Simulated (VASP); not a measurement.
Computed with HSE06 screened hybrid, VASP's PBE PAW potentials (set 64) (plane waves; VASP).

The input files of a VASP run:

File POSCAR:
```
NSi63
1
   10.9370747000     0.0000000000     0.0000000000
    0.0000000000    10.9370747000     0.0000000000
    0.0000000000     0.0000000000    10.9370747000
Si N
63 1
Direct
  0.4999512888   0.9998433024   0.9997712829
  0.6245654079   0.1277203477   0.1277978487
  0.7496447451   0.2501157381   0.0005502725
  0.8718862922   0.3752336524   0.1278803773
  0.7495725145   0.0003806236   0.2502006742
  0.8716892404   0.1279001422   0.3753117039
  0.9999937490   0.0000006073   0.9999948386
  0.1250041031   0.1249316383   0.1250150400
  0.2501910322   0.2500605181   0.9991713389
  0.3747838038   0.3746966304   0.1253003060
  0.4999569269   0.4999119688   0.9998603967
  0.6251277046   0.6249642500   0.1256898786
  0.7497717001   0.7496559404   0.9995045536
  0.8750136500   0.8749781141   0.1249839940
  0.2500875257   0.9989854478   0.2500776646
  0.3747220101   0.1251294248   0.3746661102
  0.4994527532   0.2558346496   0.2559657473
  0.6079324045   0.3911667543   0.3914298257
  0.7435161620   0.4998214181   0.2562806738
  0.8742200236   0.6248947545   0.3747596949
  0.4999735904   0.9997920097   0.4999563641
  0.6252127250   0.1253377276   0.6251265425
  0.7434984532   0.2561518354   0.5001736220
  0.8743839168   0.3746991901   0.6249573405
  0.7498895923   0.9992233613   0.7498041890
  0.8749943123   0.1249417054   0.8749920443
  0.9998349671   0.4998143763   0.9997514255
  0.1277090975   0.6245422059   0.1275902256
  0.2502125352   0.7495224602   0.0003262233
  0.3752908586   0.8718371517   0.1277095018
  0.9991810208   0.2500805870   0.2501949345
  0.1253942203   0.3746284656   0.3748374178
  0.2556930955   0.4993545946   0.2556659036
  0.3909492905   0.6081438634   0.3909211110
  0.5000067922   0.7435993593   0.2560180609
  0.6249577106   0.8740590159   0.3748661701
  0.9997685460   0.9999636581   0.4998577320
  0.1279065262   0.1276649599   0.6245640441
  0.2560503591   0.2557573331   0.4994599167
  0.3915589692   0.3910102452   0.6079102823
  0.6088622776   0.6083976034   0.6085744273
  0.7439720818   0.7437475369   0.4997975479
  0.8722259983   0.8719452357   0.6246876254
  0.2502744560   0.0003157131   0.7496056163
  0.3753400941   0.1278058376   0.8717878308
  0.5002781165   0.2560107431   0.7435526432
  0.6250420395   0.3747553875   0.8743015401
  0.7439988421   0.4995548279   0.7438700361
  0.8720759964   0.6246553218   0.8720439525
  0.0004608930   0.7495611666   0.2501205863
  0.1277205286   0.8718724352   0.3753042834
  0.9999733298   0.4999165468   0.4999397486
  0.1257673309   0.6248978705   0.6251384467
  0.2560411460   0.7435857204   0.5000149648
  0.3749433911   0.8740181280   0.6249619073
  0.0005891516   0.2500599036   0.7496250756
  0.1279448359   0.3752072718   0.8717938137
  0.2564126517   0.4997107788   0.7434240822
  0.3748697316   0.6248845119   0.8740311774
  0.4999614212   0.7436672399   0.7437805811
  0.6247280590   0.8719008550   0.8720770342
  0.9995718142   0.7496221103   0.7497655236
  0.1249844683   0.8749674414   0.8750063021
  0.4996677280   0.4996117843   0.4995149797
```

File KPOINTS:
```
kpoints
0
gamma
 1 1 1
```

### INCAR
```
ALGO  =  Normal
ISPIN  =  2   ! spin-polarised
AEXX  =  0.25
LHFCALC  =  .TRUE.
SIGMA  =  0.05   ! width (eV)
LORBIT  =  10
ISMEAR  =  0   ! Gaussian
LASPH  =  .TRUE.
ENCUT  =  400
EDIFF  =  1E-5   ! SCF stop (eV)
PREC  =  Normal
ISYM  =  0
NELM  =  50
GGA  =  PE
ISIF  =  0
NELMIN  =  4
HFSCREEN  =  0.2   ! 1/Angstrom
LCHARG  =  .FALSE.
LREAL  =  Auto   ! projection in real space or not
MAGMOM  =  64*0.0156
SYSTEM  =  NSi63
PRECFOCK  =  Fast
LWAVE  =  .FALSE.
NUPDOWN  =  1
```

POTCAR, in this order: Si N (PBE.64 set). Program: vasp_gam. Read from the step before: WAVECAR.

Output of the run:

File OSZICAR:
```
       N       E                     dE             d eps       ncg     rms          rms(c)
DAV:   1    -0.399110524194E+03   -0.39911E+03   -0.12730E+01   644   0.809E+00    0.190E+01
DAV:   2    -0.399230102402E+03   -0.11958E+00   -0.37149E-01   702   0.132E+00    0.125E+01
DAV:   3    -0.399217840864E+03    0.12262E-01   -0.32936E-02   694   0.357E-01    0.742E+00
DAV:   4    -0.399210506957E+03    0.73339E-02   -0.43514E-03   783   0.151E-01    0.430E+00
DAV:   5    -0.399208424517E+03    0.20824E-02   -0.38962E-03   710   0.104E-01    0.245E+00
DAV:   6    -0.399207549752E+03    0.87476E-03   -0.28727E-04   702   0.454E-02    0.141E+00
DAV:   7    -0.399207288825E+03    0.26093E-03   -0.49569E-04   694   0.399E-02    0.791E-01
DAV:   8    -0.399207215676E+03    0.73149E-04   -0.85900E-05   638   0.192E-02    0.453E-01
DAV:   9    -0.399207185689E+03    0.29987E-04   -0.27187E-05   510   0.121E-02    0.259E-01
DAV:  10    -0.399207183196E+03    0.24933E-05   -0.27430E-05   551   0.895E-03
   1 F= -.39920718E+03 E0= -.39920718E+03  d E =-.780709E-15  mag=     1.0000
```

### OUTCAR
```
------------------------ aborting loop because EDIFF is reached ----------------------------------------
  volume of cell :     1308.29
      direct lattice vectors                 reciprocal lattice vectors
    10.937074700  0.000000000  0.000000000     0.091432127  0.000000000  0.000000000
     0.000000000 10.937074700  0.000000000     0.000000000  0.091432127  0.000000000
     0.000000000  0.000000000 10.937074700     0.000000000  0.000000000  0.091432127
 POSITION                                       TOTAL-FORCE (eV/Angst)
 -----------------------------------------------------------------------------------
      5.46800     10.93536     10.93457        -0.002488     -0.001003      0.000533
      6.83092      1.39689      1.39773         0.037427     -0.006709     -0.000558
      8.19892      2.73553      0.00602         0.005262     -0.003425     -0.023187
      9.53589      4.10396      1.39864         0.008423     -0.045162     -0.010522
      8.19813      0.00416      2.73646         0.004395     -0.018557     -0.000389
      9.53373      1.39885      4.10481         0.009056     -0.011905     -0.047510
     10.93701      0.00001     10.93702         0.001451     -0.001866      0.001362
      1.36718      1.36639      1.36730        -0.018708     -0.015602     -0.019038
      2.73636      2.73493     10.92801        -0.005103     -0.003403      0.022975
      4.09904      4.09809      1.37042         0.014687      0.013427      0.001921
      5.46807      5.46757     10.93555         0.002753      0.003050     -0.003045
      6.83707      6.83528      1.37468        -0.024109     -0.023506     -0.015691
      8.20031      8.19904     10.93166         0.004186      0.003491      0.016857
      9.57009      9.56970      1.36696         0.010082      0.012975     -0.014342
      2.73523     10.92598      2.73512        -0.001413      0.026001     -0.002174
      4.09836      1.36855      4.09775         0.020486      0.005065      0.020787
      5.46255      2.79808      2.79952        -0.097732     -0.012902     -0.013507
      6.64900      4.27822      4.28110        -0.031217      0.053026      0.043010
      8.13189      5.46658      2.80296         0.018085      0.113882     -0.016466
      9.56141      6.83452      4.09877         0.006713     -0.019740      0.018337
      5.46825     10.93480      5.46806         0.001094     -0.010520     -0.000101
      6.83800      1.37083      6.83706        -0.026412     -0.006262     -0.025224
      8.13170      2.80155      5.47044         0.019371     -0.019783      0.107580
      9.56320      4.09811      6.83521         0.000030      0.016675     -0.012915
      8.20160     10.92858      8.20066        -0.001577      0.020538      0.001598
      9.56988      1.36650      9.56985         0.014884     -0.012460      0.013945
     10.93527      5.46651     10.93436         0.004110     -0.002925     -0.000447
      1.39676      6.83066      1.39546        -0.002590      0.036771     -0.000991
      2.73659      8.19758      0.00357        -0.001707      0.007515     -0.015857
      4.10458      9.53535      1.39677        -0.042998      0.003674     -0.013184
     10.92812      2.73515      2.73640         0.023605     -0.003619     -0.003182
      1.37145      4.09734      4.09962         0.001336      0.016444      0.009191
      2.79653      5.46148      2.79624        -0.002222     -0.094600     -0.002220
      4.27584      6.65131      4.27553         0.054926     -0.037755      0.051786
      5.46861      8.13280      2.80009         0.108117      0.012797     -0.008735
      6.83521      9.55965      4.09994        -0.011977      0.007076      0.014947
     10.93454     10.93668      5.46698         0.003305     -0.000155     -0.001988
      1.39892      1.39628      6.83090        -0.004499     -0.006264      0.039237
      2.80044      2.79724      5.46263        -0.013338     -0.012712     -0.098118
      4.28251      4.27651      6.64876         0.042038      0.053707     -0.034031
      6.65917      6.65409      6.65602        -0.061818     -0.044587     -0.050601
      8.13688      8.13442      5.46632         0.007512      0.011145     -0.108304
      9.53960      9.53653      6.83226         0.003454      0.000922      0.038253
      2.73727      0.00345      8.19849        -0.003308     -0.017228      0.002530
      4.10512      1.39782      9.53481        -0.044471     -0.010407      0.004546
      5.47158      2.80001      8.13229         0.102457     -0.014672      0.020853
      6.83613      4.09873      9.56230        -0.014759      0.013780     -0.001627
      8.13717      5.46367      8.13576         0.010287     -0.099336      0.009706
      9.53796      6.83190      9.53761         0.000844      0.035809      0.001212
      0.00504      8.19801      2.73559        -0.018991      0.004665     -0.001464
      1.39689      9.53573      4.10473        -0.011245      0.002908     -0.045353
     10.93678      5.46762      5.46788        -0.001614     -0.001327     -0.000824
      1.37553      6.83455      6.83719        -0.013879     -0.021981     -0.023752
      2.80034      8.13265      5.46870        -0.009105      0.014775      0.108086
      4.10078      9.55920      6.83526         0.012856      0.008013     -0.014893
      0.00644      2.73492      8.19871        -0.021816     -0.003115      0.001831
      1.39934      4.10367      9.53487        -0.010319     -0.045317      0.010280
      2.80440      5.46537      8.13088        -0.019962      0.117770      0.018060
      4.09998      6.83441      9.55934         0.018385     -0.019541      0.011368
      5.46812      8.13354      8.13478        -0.107063      0.011927      0.007908
      6.83270      9.53604      9.53797         0.041185      0.004156      0.005904
     10.93239      8.19867      8.20024         0.015329      0.004894      0.001901
      1.36696      9.56958      9.57001        -0.012302      0.012853      0.011268
      5.46490      5.46429      5.46323         0.010613     -0.001383      0.012469
 -----------------------------------------------------------------------------------
    total drift:                                0.012663     -0.007848     -0.008551
  FREE ENERGIE OF THE ION-ELECTRON SYSTEM (eV)
  ---------------------------------------------------
  free  energy   TOTEN  =      -399.2071831959 eV

  energy  without entropy=     -399.2071831959  energy(sigma->0) =     -399.20718320

  exchange ACFDT corr.  =         0.00000000  see jH, gK, PRB 81, 115126

 total charge

# of ion       s       p       d       tot
------------------------------------------
    1        0.757   0.928   0.000   1.685
    2        0.750   0.945   0.000   1.695
    3        0.747   0.963   0.000   1.710
    4        0.750   0.944   0.000   1.694
    5        0.747   0.963   0.000   1.710
    6        0.750   0.944   0.000   1.694
    7        0.747   0.965   0.000   1.713
    8        0.747   0.960   0.000   1.707
    9        0.747   0.963   0.000   1.710
   10        0.749   0.965   0.000   1.714
   11        0.747   0.961   0.000   1.708
   12        0.749   0.964   0.000   1.713
   13        0.747   0.963   0.000   1.710
   14        0.747   0.960   0.000   1.708
   15        0.747   0.963   0.000   1.710
   16        0.749   0.965   0.000   1.714
   17        0.748   0.947   0.000   1.695
   18        0.741   0.861   0.000   1.601
   19        0.748   0.947   0.000   1.695
   20        0.749   0.964   0.000   1.713
   21        0.747   0.961   0.000   1.709
   22        0.749   0.965   0.000   1.713
   23        0.748   0.947   0.000   1.695
   24        0.749   0.964   0.000   1.713
...
```
(Selected blocks of OUTCAR.)

The supercell is sampled at Γ alone, which is coarse: total energies, pressure and levels can be off, energies of defects by several tenths of an eV.

The cell is a supercell with a defect, built from Si (diamond): N_Si. Here N sits almost midway between its Si neighbours, at nearly equal distances. Neutral N_Si is known to distort off-centre, with N moving away from one of these neighbours, so the energy and levels here belong to the near-symmetric structure, not to the ground state. The cell's shape comes from a PBE relaxation.
